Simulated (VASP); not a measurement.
# CBr₂ClF, excited state by fixed occupations: which settings are enough?

CBr₂ClF, molecule in box, 5 atoms in the cell. PBE, excited states by fixed occupations; PAW potentials F, C, Cl, Br (PBE set). VASP 6.6.1.

Wanted: vertical excitation within 0.03 eV; triplet within 0.03 eV.

Electron moved: highest filled to lowest empty level.

POSCAR:
```
CBr2ClF
1.0
   10.1630000000      0.0000000000      0.0000000000
    0.0000000000     10.9680000000      0.0000000000
    0.0000000000      0.0000000000     11.5550000000
F C Cl Br
1 1 1 2
Direct
    0.6064076800      0.3937092500      0.5245389500
    0.4937714000      0.4521584500      0.5050756800
    0.3935923200      0.4389752400      0.6278699400
    0.4094836000      0.3783562000      0.3721300600
    0.5337702200      0.6216438000      0.4741283000
```

The series start from Algorithm at fixed occupations: Damped, LDIAG false; Cutoff (eV): 430; SCF threshold (eV): 1e-5; Vacuum (Å): 8. Each series keeps the choices made before it, and each single choice may use up half of a tolerance. Times cover all steps of a run.

## Algorithm at fixed occupations

| Algorithm at fixed occupations | Vertical excitation (eV) | Triplet (eV) | Time (s) |
|---|---|---|---|
| Damped, LDIAG false | 4.187 | 4.064 | 122 |
| All, LDIAG false | 4.187 | 4.064 | 139 |
| VeryFast, LDIAG false | 4.187 | 4.064 | 157 |
| Normal | 4.187 | 4.064 | 148 |

Chosen: Damped, LDIAG false; no other choice that stays within half of the tolerance saves 30 % of the time.

## Cutoff (eV)

| Cutoff (eV) | Vertical excitation (eV) | Triplet (eV) | Time (s) |
|---|---|---|---|
| 300 | 4.173 | 4.051 | 68 |
| 360 | 4.183 | 4.060 | 79 |
| 430 | 4.187 | 4.064 | 122 |
| 520 | 4.188 | 4.064 | 164 |
| 650 (reference) | 4.187 | 4.063 | 246 |

Chosen: 300, the loosest value from which every tighter one stays within half of the tolerance.

## SCF threshold (eV)

| SCF threshold (eV) | Vertical excitation (eV) | Triplet (eV) | Time (s) |
|---|---|---|---|
| 0.0001 | 4.173 | 4.051 | 60 |
| 1e-5 | 4.173 | 4.051 | 68 |
| 1e-6 (reference) | 4.173 | 4.051 | 101 |

Chosen: 0.0001.

## Vacuum (Å)

| Vacuum (Å) | Vertical excitation (eV) | Triplet (eV) |
|---|---|---|
| 6 | 4.156 | 4.035 |
| 8 | 4.173 | 4.051 |
| 10 | 4.176 | 4.053 |
| 12 (reference) | 4.176 | 4.053 |

Chosen: 8.

## All choices together

| Input | Vertical excitation (eV) | Triplet (eV) |
|---|---|---|
| fixed occupations from random orbitals, ALGO = Normal, at the starting cutoff and vacuum (naive) | 4.187 | 4.064 |
| chosen settings | 4.173 | 4.051 |
| reference settings throughout | 4.190 | 4.066 |

The tolerance is met.

## The input

INCAR.step1:
```
SYSTEM = CBr2ClF
PREC = Accurate
ENCUT = 300
EDIFF = 1E-4
NELM = 200
ALGO = Normal
ISMEAR = 0
SIGMA = 0.01
LREAL = .False.
LASPH = .True.
LMAXMIX = 4
LORBIT = 11
LWAVE = .True.
LCHARG = .False.
GGA = PE
ISYM = 0
ISPIN = 2
MAGMOM = 5*0
NBANDS = 24
NUPDOWN = 0
```

INCAR.step2:
```
SYSTEM = CBr2ClF
PREC = Accurate
ENCUT = 300
EDIFF = 1E-4
NELM = 300
ALGO = Damped
ISMEAR = -2
SIGMA = 0.01
LREAL = .False.
LASPH = .True.
LMAXMIX = 4
LORBIT = 11
LWAVE = .False.
LCHARG = .False.
GGA = PE
ISYM = 0
ISPIN = 2
MAGMOM = 5*0
NBANDS = 24
ISTART = 1
TIME = 0.4
LDIAG = .False.
FERWE = 16*1 8*0
FERDO = 15*1 1*0 1*1 7*0
```

INCAR.step3, as INCAR.step2 but for:
```
- FERWE = 16*1 8*0
- FERDO = 15*1 1*0 1*1 7*0
+ FERWE = 17*1 7*0
+ FERDO = 15*1 9*0
```

KPOINTS:
```
k-points
0
Gamma
  1 1 1
```

Commands (each step's output is kept before the next begins):
```
cat potpaw_PBE.64/F/POTCAR potpaw_PBE.64/C/POTCAR potpaw_PBE.64/Cl/POTCAR potpaw_PBE.64/Br/POTCAR > POTCAR
cp INCAR.step1 INCAR
mpirun -np 4 vasp_gam > vasp.out
cp WAVECAR WAVECAR.0
cp INCAR.step2 INCAR
mpirun -np 4 vasp_gam > vasp.out
cp WAVECAR.0 WAVECAR
cp INCAR.step3 INCAR
mpirun -np 4 vasp_gam > vasp.out
```

The naive input happens to agree within the tolerance here, in 152 s.

Limits: The excited determinant mixes singlet and triplet.

The chosen input took VASP 6.6.1 60 s on 4 cores (Intel Xeon Platinum 8488C (Sapphire Rapids)), a shared host.
